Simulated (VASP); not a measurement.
Method: PBEsol GGA, VASP's PBE PAW potentials (set 64) (plane waves; VASP 6.6.1).

VASP ran on this input.

File KPOINTS:
```
Automatic mesh
0
Gamma
8 8 2
0 0 0
```

POSCAR:
```
Ga4As2Sb2
1
    0.0000000000     2.9535071874     2.9535071874
    2.9535071874     0.0000000000     2.9535071874
   11.7638911342    11.7638911342     0.0501376153
Ga Sb As
4 2 2
Direct
  0.0214663108   0.0214663108   0.9839002669
  0.0011354692   0.0011354692   0.2491483981
  0.9780104543   0.9780104543   0.5164921593
  0.9990619163   0.9990619163   0.7507035628
  0.2588454712   0.2588454712   0.0558658966
  0.2392133433   0.2392133433   0.3205899926
  0.2411303076   0.2411303076   0.5691522693
  0.2611367274   0.2611367274   0.8041474545
```

INCAR:
```
# general
SYSTEM  = Ga4As2Sb2
PREC    = Accurate
ENCUT   = 400
LREAL   = F
LASPH   = T

# electronic loop
EDIFF   = 1E-6
NELM    = 100
ALGO    = Normal
LMAXMIX = 4

# smearing
ISMEAR  = 1
SIGMA   = 0.1

# functional
GGA     = PS

# ions
IBRION  = 2
NSW     = 60
ISIF    = 3
EDIFFG  = -0.02

# output
LWAVE   = F
LCHARG  = F
```

POTCAR, in this order: Ga_d Sb As (PBE.64 set). Program: vasp_std.

Unless said otherwise, spin-orbit coupling is left out, though it shifts the bands of the heavy elements here.

Task: What does the run give for the energy per atom (σ→0), volume per atom, band gap (on the k-mesh)?

Result: 
| Quantity | Value |
|---|---|
| energy per atom (σ→0) | -4.276 eV/atom |
| band gap (on the k-mesh) | not resolved (levels at Γ on both sides of the Fermi level are partly filled by the 0.1 eV smearing, which doesn't show a metal) |
| volume per atom | 25.56 Å^3/atom |

### OSZICAR
```
...
  13 F= -.34205265E+02 E0= -.34205211E+02  d E =-.101915E-03
       N       E                     dE             d eps       ncg     rms          rms(c)
DAV:   1    -0.342053337483E+02   -0.68147E-04   -0.95197E-03  1994   0.440E-01    0.394E-02
DAV:   2    -0.342053267316E+02    0.70167E-05   -0.30844E-04  2479   0.155E-01    0.224E-02
DAV:   3    -0.342053115607E+02    0.15171E-04   -0.40864E-05  2111   0.702E-02    0.439E-03
DAV:   4    -0.342053121531E+02   -0.59241E-06   -0.11666E-05  1844   0.376E-02    0.210E-03
DAV:   5    -0.342053121848E+02   -0.31774E-07   -0.16713E-06  1187   0.152E-02
  14 F= -.34205312E+02 E0= -.34205247E+02  d E =-.468290E-04
```

The structure was generated: Ga4As2Sb2 was put into an ordered model structure (R3m), which need not be its known phase. This run relaxes it. Symmetry was kept, so distortions that lower it aren't found. The start is the result of an earlier pass.
